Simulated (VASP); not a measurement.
Computed with PBE GGA, VASP's PBE PAW potentials (set 64) (plane waves; VASP 6.6.1).

Input for VASP

INCAR:
```
ALGO  =  Exact
NBANDS  =  934
LCHARG  =  .False.
LWAVE  =  .True.
ISMEAR  =  0
SIGMA  =  0.01   ! width (eV)
EDIFF  =  1E-8   ! SCF stop (eV)
LASPH  =  .True.   ! aspherical one-centre terms
GGA  =  PE   ! PBE
ENCUT  =  500   ! plane-wave cut-off (eV)
SYSTEM  =  LiCl
LOPTICS  =  .True.
LREAL  =  .False.   ! projection in real space or not
PREC  =  Normal
NELM  =  1
```

**KPOINTS**
```
kpoints
0
G
  4 4 4
```

POSCAR:
```
LiCl
1
    0.0000000000     2.6038200000     2.6038200000
    2.6038200000     0.0000000000     2.6038200000
    2.6038200000     2.6038200000     0.0000000000
Li Cl
1 1
Direct
  0.0000000000   0.0000000000   0.0000000000
  0.5000000000   0.5000000000   0.5000000000
```

POTCAR, in this order: Li_sv_GW Cl_GW (PBE.64 set). Program: vasp_std. Read from the step before: WAVECAR.

Output

### OSZICAR
```
       N       E                     dE             d eps       ncg     rms          rms(c)
DIA:   1    -0.915224377084E+01   -0.91522E+01    0.00000E+00     0   0.000E+00
   1 F= -.91522438E+01 E0= -.91522438E+01  d E =0.000000E+00
 imaginary and real dielectric function
```

### OUTCAR
```


 plasma frequency squared (from intraband transitions) (eV^2)
  --------------------------------------------------------------------------------------
       0.000       0.000       0.000
       0.000       0.000       0.000
       0.000       0.000       0.000

 plasma frequency squared (from interband transitions, int dw w eps(2)(w)) (eV^2)
  --------------------------------------------------------------------------------------
     376.483       0.000       0.000      -0.000      -0.000      -0.000
       0.000       0.000     376.483       0.000       0.000       0.000
      -0.000       0.000       0.000      -0.000     376.483       0.000
```
(Selected blocks of OUTCAR.)

File OUTCAR:
```
 val. band max:       -0.2056685745   @ k =   0.0000   0.0000   0.0000

 cond. band min:       5.8673543742   @ k =   0.0000   0.0000   0.0000



 k-point     1 :       0.0000    0.0000    0.0000
  band No.  band energies     occupation
      1     -43.8029      2.00000
      2     -13.4516      2.00000
      3      -0.2057      2.00000
      4      -0.2057      2.00000
      5      -0.2057      2.00000
      6       5.8674      0.00000
      7      11.5510      0.00000
      8      11.5510      0.00000
      9      11.5511      0.00000
     10      14.0205      0.00000
     11      14.0205      0.00000
     12      14.0439      0.00000
     13      14.0440      0.00000
     14      14.0440      0.00000
     15      16.1253      0.00000
     16      25.8854      0.00000
     17      29.0063      0.00000
     18      29.0063      0.00000
     19      29.0064      0.00000
     20      31.7280      0.00000
     21      31.7280      0.00000
     22      31.7280      0.00000
     23      33.1901      0.00000
     24      33.1901      0.00000
     25      38.8634      0.00000
     26      38.8635      0.00000
     27      38.8635      0.00000
     28      42.2530      0.00000
     29      42.2530      0.00000
     30      42.2531      0.00000
     31      43.6712      0.00000
     32      43.6712      0.00000
     33      43.8495      0.00000
     34      47.7472      0.00000
     35      47.7472      0.00000
     36      47.7473      0.00000
     37      53.4885      0.00000
     38      53.4885      0.00000
     39      53.4886      0.00000
     40      54.4655      0.00000
     41      55.5536      0.00000
     42      55.5538      0.00000
     43      55.5538      0.00000
     44      56.5290      0.00000
     45      56.5291      0.00000
     46      56.5291      0.00000
     47      58.6497      0.00000
     48      58.6497      0.00000
     49      58.6497      0.00000
     50      59.8793      0.00000
     51      59.8793      0.00000
     52      59.9983      0.00000
...
```

This step makes one exact diagonalisation, starting from the orbitals of the step before, to get many empty bands. It doesn't iterate to self-consistency, so its total energy is only as good as the density that it starts from.

The compound is LiCl in the rock salt structure. This cell is one point of a volume scan, at 1.04 of the reference volume. The k-mesh is coarse (spacing up to 0.52 per Å, 2π included), so the numbers may not be converged in it.
